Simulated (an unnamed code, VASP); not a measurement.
# NaOsCl3: VASP beside the unnamed code, part 2 of 2

One calculation is typed for both programs; each brings its own data sets. How far apart do they land? The cell is generated by rule, not measured, and may not be a known phase. The cell is taken from a series of runs on this material, whose earlier steps may have relaxed, scaled, displaced or heated it; both programs get it as it stands.

VASP 6.6.1 and the unnamed code.

So far: Starting point; VASP: relaxation of cell and atoms, PBEsol.

The structure was built from a prototype and need not be the compound's stable phase.

### Step 3. The unnamed code: relaxation of cell and atoms, PBEsol

Level of this step: the unnamed code beside VASP: Kohn-Sham DFT, plane waves, PBEsol (unnamed code).

The unnamed code runs on its default PAW (the set named soft_2) files.

The same cell, functional, mesh and smearing now go to the unnamed code, which takes its cutoff from its data sets.

input.yaml reads:

```yaml
crystal:
  lattice:
    - [5.3658, 0.0, 0.0]
    - [0.0, 5.3658, 0.0]
    - [0.0, 0.0, 5.3658]
  atoms:
    - { symbol: Na, position: [0.0, 0.0, 0.0] }
    - { symbol: Os, position: [0.5, 0.5, 0.5] }
    - { symbol: Cl, position: [0.5, 0.5, 0.0] }
    - { symbol: Cl, position: [0.5, 0.0, 0.5] }
    - { symbol: Cl, position: [0.0, 0.5, 0.5] }
kpoints:
  mp_grid: { grid: [4, 4, 4] }
hamiltonian:
  xc: pbesol
scf:
  occupations: { method: fermi_dirac, width: 0.02 }
relax:
  f_tol: 0.01
  max_steps: 80
  cell: {}
```

Run with:

```bash
> dft run input.yaml --threads 4 --pin off --max-ram 9216MiB --backend cpu --events-out ev --progress --plain --runs-dir out
```

Numbers of over 12 decimals in the logs are rounded to 6 here.

The log of the run:

```text
Engine: dft, aarch64-unknown-linux-gnu
Pseudopotentials: kind: paw
Pseudopotential: Na, paw, valence charge 9, recommended cutoff 420 eV (normal), Na.paw
Pseudopotential: Os, paw, valence charge 16, recommended cutoff 420 eV (normal), Os.paw
Pseudopotential: Cl, paw, valence charge 7, recommended cutoff 420 eV (normal), Cl.paw
Functional definition: PBEsol
  exchange = pbesol_x
  correlation = pbesol_c
Crystal: 5 atoms, lattice volume = 154.491 Å³
Basis set: ecut = 420 eV, 2969 PW (Γ), exchange–correlation on 72×72×72 points (8 copies of the dense FFT grid, shifted against one another)
Bands: 28, of which v1, the nominal top of the filled ones, is band 23 counted from 1 (22 counted from 0)
Symmetry: 48 space group operations
Space group: Pm-3m (ITA 221), of the structure as read, at distance tolerance 5.4e-5 Å
k-points: 10 of 64
Non-local potential: Na, projectors of the file, l = 0: 3, l = 1: 2, l = 2: 1
Non-local potential: Os, projectors of the file, l = 0: 3, l = 1: 2, l = 2: 2, l = 3: 1
Non-local potential: Cl, projectors of the file, l = 0: 2, l = 1: 2, l = 2: 2
PAW form: soft (Blöchl's): semilocal exchange-correlation on the pseudo side does not see the compensation charge
PAW frozen core: Na, regenerated for the run's functional, and the local potential with it (the file was generated under x = pbe(κ = 0.804, μ = 0.219515), c = pbe(β = 0.066725))
PAW frozen core: Os, regenerated for the run's functional, and the local potential with it (the file was generated under x = pbe(κ = 0.804, μ = 0.219515), c = pbe(β = 0.066725))
PAW frozen core: Cl, regenerated for the run's functional, and the local potential with it (the file was generated under x = pbe(κ = 0.804, μ = 0.219515), c = pbe(β = 0.066725))
PAW one-centre angular grid: Na, 110 points (default); XC on 64 Gauss nodes
PAW one-centre angular grid: Os, 590 points (default); XC on 64 Gauss nodes
PAW one-centre angular grid: Cl, 110 points (default); XC on 64 Gauss nodes
Initial density: superposition of atomic densities (neutral atoms: chi_scale 0, normalization atom), corrected by the library's trained network
Initial wavefunctions: pseudopotential atomic-orbital guess
Functional: x = pbesol(κ = 0.804, μ = 0.123457), c = pbesol(β = 0.046)
SCF iter   1: F=—  HF=-15909.173222 eV  |F-HF|=—  |Δ(HF+E_count)|=         —  Δρ=1.46e-2  dr2=1.32e-1  ethr=1.77e-3  ⟨swp⟩=6.5  Hψ=1155  notcnv=0
preconditioner: auto → LDOS  [metal: Δε(μ)=0.018 eV  Ē_g=7.982 eV  σ=0.020 eV  W_gap=0.21  n_scr=26 (ndim 8)  ℏωp=16.4 eV  f_vac=0.232  D(μ)=14.51/eV (n_scr^D=178)  β→1.0]
SCF iter   2: F=—  HF=-15909.149402 eV  |F-HF|=—  |Δ(HF+E_count)|=   2.38e-2  Δρ=3.32e-3  dr2=8.00e-3  ethr=2.88e-4  ⟨swp⟩=2.9  Hψ=549  notcnv=0  defer=4
SCF iter   3: F=—  HF=-15909.149054 eV  |F-HF|=—  |Δ(HF+E_count)|=   3.48e-4  Δρ=1.25e-3  dr2=5.38e-3  ethr=1.74e-5  ⟨swp⟩=2.0  Hψ=542  notcnv=0  defer=4
SCF iter   4: F=—  HF=-15909.148623 eV  |F-HF|=—  |Δ(HF+E_count)|=   4.31e-4  Δρ=9.42e-4  dr2=3.51e-3  ethr=1.17e-5  ⟨swp⟩=1.0  Hψ=276  notcnv=0  defer=4
SCF iter   5: F=—  HF=-15909.148148 eV  |F-HF|=—  |Δ(HF+E_count)|=   4.75e-4  Δρ=6.50e-4  dr2=1.32e-3  ethr=7.64e-6  ⟨swp⟩=1.0  Hψ=276  notcnv=0  defer=4
SCF iter   6: F=—  HF=-15909.147870 eV  |F-HF|=—  |Δ(HF+E_count)|=   2.78e-4  Δρ=2.52e-4  dr2=1.88e-4  ethr=2.87e-6  ⟨swp⟩=2.3  Hψ=431  notcnv=0  defer=4
SCF iter   7: F=—  HF=-15909.147848 eV  |F-HF|=—  |Δ(HF+E_count)|=   2.20e-5  Δρ=2.88e-5  dr2=2.14e-6  ethr=4.09e-7  ⟨swp⟩=2.0  Hψ=364  notcnv=0  defer=4
SCF iter   8: F=—  HF=-15909.147839 eV  |F-HF|=—  |Δ(HF+E_count)|=   9.23e-6  Δρ=7.05e-6  dr2=4.14e-8  ethr=2.17e-10  ⟨swp⟩=3.2  Hψ=1256  notcnv=0
SCF iter   9: F=-15909.147839 eV  HF=-15909.147839 eV  |F-HF|=4.51e-10  |Δ(HF+E_count)|=   1.14e-8  Δρ=1.26e-6  dr2=1.17e-9  ethr=9.00e-11  ⟨swp⟩=1.9  Hψ=868  notcnv=0
SCF 1 converged in 9 iterations: F = -15909.147839 eV  dr2 = 1.17e-9
  greatest PAW one-centre occupation: 1.000 electrons in one spin orbital (limit 2), on the Os atom at site 1 (counted from 0), in its partial waves of l = 0
relax step   1: F+E_penalty+E_count = -15909.14783886 eV  Δ(F+E_penalty+E_count) = +0.000e0 eV  max|allowed force component| = 9.235e-29 eV/Å  Δτ_max = 0.0000 Å  P = -9.558 GPa  Ω = 154.491 Å³  (9 SCF iters, dr2 threshold 1.00e-7 eV, accepted)
[...]
relax step   4: F+E_penalty+E_count = -15911.07288696 eV  Δ(F+E_penalty+E_count) = -2.460e-2 eV  max|allowed force component| = 7.215e-30 eV/Å  Δτ_max = 0.0000 Å  P = +1.409 GPa  Ω = 106.998 Å³  energy of the carried Pulay correction = +1.861e-3 eV  (7 SCF iters, dr2 threshold 5.00e-7 eV, accepted)
[...]
relax step   5: F+E_penalty+E_count = -15911.08214605 eV  Δ(F+E_penalty+E_count) = -9.259e-3 eV  max|allowed force component| = 4.023e-30 eV/Å  Δτ_max = 0.0000 Å  P = -0.104 GPa  Ω = 109.355 Å³  energy of the carried Pulay correction = +1.752e-3 eV  (7 SCF iters, dr2 threshold 5.00e-7 eV, accepted)
[...]
relax step   6: F+E_penalty+E_count = -15911.08220954 eV  Δ(F+E_penalty+E_count) = -6.349e-5 eV  max|allowed force component| = 1.035e-29 eV/Å  Δτ_max = 0.0000 Å  P = -0.004 GPa  Ω = 109.189 Å³  energy of the carried Pulay correction = +1.760e-3 eV  (6 SCF iters, dr2 threshold 2.71e-8 eV, accepted)
[...]
relax step   7: F+E_penalty+E_count = -15911.07933190 eV  Δ(F+E_penalty+E_count) = +2.878e-3 eV  max|allowed force component| = 1.741e-29 eV/Å  Δτ_max = 0.0000 Å  P = -0.002 GPa  Ω = 109.189 Å³  stress off target by 2.46e-3 GPa  SCF on the basis re-selected at this cell (its energy is not comparable with the rows above)  (8 SCF iters)
basis re-selected at this cell: Δ(F+E_penalty+E_count) = +2.878e-3 eV, ΔP = +0.002 GPa vs the last step (what re-selecting the basis moved, of the pressure what is left beyond the Pulay correction that the steps carried, after the strain that the cell walked since its last selection, with what the two solves' SCF thresholds leave and, on support functions, any second-order correction that the steps lacked; it is no measure of the basis error at this ecutwfc). The dense FFT grid was sized anew with the basis: this SCF ran on 32×32×32 points, the steps before it on 36×36×36, so part of this shift can come from that change (see relax.cell in the input reference). [rest of the remark cut]
SCF converged after 8 iterations
Free energy (F): -15911.079332 eV
Harris-Foulkes:  -15911.079332 eV  (|F-HF|=2.55e-11)
Internal energy: -15911.065455 eV  (E = F + TS)
E sigma→0 (E₀):  -15911.072393 eV
Entropy (-TS):   -0.013877 eV (-2.775 meV/atom)
Fermi energy:    7.214101 eV
--- Per-component energies (eV) ---
  E_band       = -560.645527
  E_kinetic    = 1174.914211
  E_local      = -4014.584014  (includes V_loc(G=0)·N_el)
  E_nonlocal   = 203.714592
  E_hartree    = 1508.420207
  E_xc         = -621.021988
  E_vxc        = -696.873295  (∫ρ·V_xc dr)
  E_paw        = -11059.751478  (= ΣΔE_a)
  E_vpaw       = -244.657356  (= ΣTr[D̂ρ^β])
  E_aug_tail   = 0.000198  (compensation charges beyond the density's cutoff)
  E_ewald      = -3103.295104
  E_core_change = 0.537923  (= ΣΔE_core)
  E_smearing   = -0.013877  (= −TS)
  E_closure    = -0.000000  (closes the sum)
  Σ components = -15911.079332   (vs F -15911.079332, Δ=0.00e0)
--- Forces (eV/Å), atoms counted from 1 ---
  atom   1  Na     0.00000000    -0.00000000     0.00000000
  atom   2  Os     0.00000000     0.00000000    -0.00000000
  atom   3  Cl    -0.00000000    -0.00000000     0.00000000
  atom   4  Cl     0.00000000    -0.00000000    -0.00000000
  atom   5  Cl     0.00000000     0.00000000     0.00000000
  max |Σ_I F_I| component: 1.81e-29 eV/Å
--- Stress (GPa, compression-positive) ---
       -0.002457      -0.000000       0.000000
       -0.000000      -0.002457      -0.000000
        0.000000      -0.000000      -0.002457
  P = ⅓ Tr σ = -0.0025 GPa (-0.025 kbar)
--- Relaxed structure (6 steps of the walk, 6 accepted, 1 SCFs on fresh bases) ---
  F+E_penalty+E_count = -15911.07933190 eV   max|allowed force component| = 1.741e-29 eV/Å   (the final SCF, on the basis selected at the relaxed cell)
  cell:  # Å, volume = 109.1894 Å³
    - [4.779621, 0, 0]
    - [0, 4.779621, 0]
    - [0, 0, 4.779621]
  atoms:
    - { symbol: Na, position: [0, 0, 0] }
    - { symbol: Os, position: [0.5, 0.5, 0.5] }
    - { symbol: Cl, position: [0.5, 0.5, 0] }
    - { symbol: Cl, position: [0.5, 0, 0.5] }
    - { symbol: Cl, position: [0, 0.5, 0.5] }
```

It took 5.2 s on 4 threads of Arm Neoverse V1, shared host; peak memory 0.41 GiB.

### Step 4. Comparison

Known differences besides the potentials themselves: the data sets hold 46 valence electrons in the unnamed code (on its default PAW (the set named soft_2) files) and 36 in VASP; the cutoff is 420 eV in the unnamed code and 600 eV in VASP; the unnamed code makes its cores anew for this functional, VASP keeps those of its PBE data sets; the unnamed code adds a Pulay correction to the stress that steers its cell, VASP none. Total energies have different zeros and are not compared.

The two programs side by side:

```csv
quantity,unnamed code,VASP,difference
volume (Å³),109.19,109.96,-0.70 %
"edge a after relaxation, in the typed setting (Å)",4.780,4.791,-0.24 %
```

### Step 5. Summary of results

| Property | Result |
| --- | --- |
| difference in volume (relaxation of cell and atoms, PBEsol) | -0.70 % |

**Reading.** The difference in volume is -0.70 % (relaxation of cell and atoms, PBEsol), within the 1.2 % picked in this series as the mark of a large difference, as far as the stopping tolerances let one tell. The data sets hold unlike numbers of valence electrons (46 in the unnamed code and 36 in VASP), so part of the differences may come from the potentials. How closely two codes agree says nothing of how well the functional describes the real material.

[Lines on the potential files, build, host, timing and source positions are cut from VASP's logs without a mark.]

[Logs are printed without paths, hosts, clocks, repeated set-up lines and the standing remarks that a program may print on its own settings, such as how far it seeks lower states.]

[Hosts, paths, dates, database ids (printed as entryN), source tags and the programs' standing remarks are cut or masked in the printed files.]

[VASP runs that did not converge can be left out without a line of their own.]
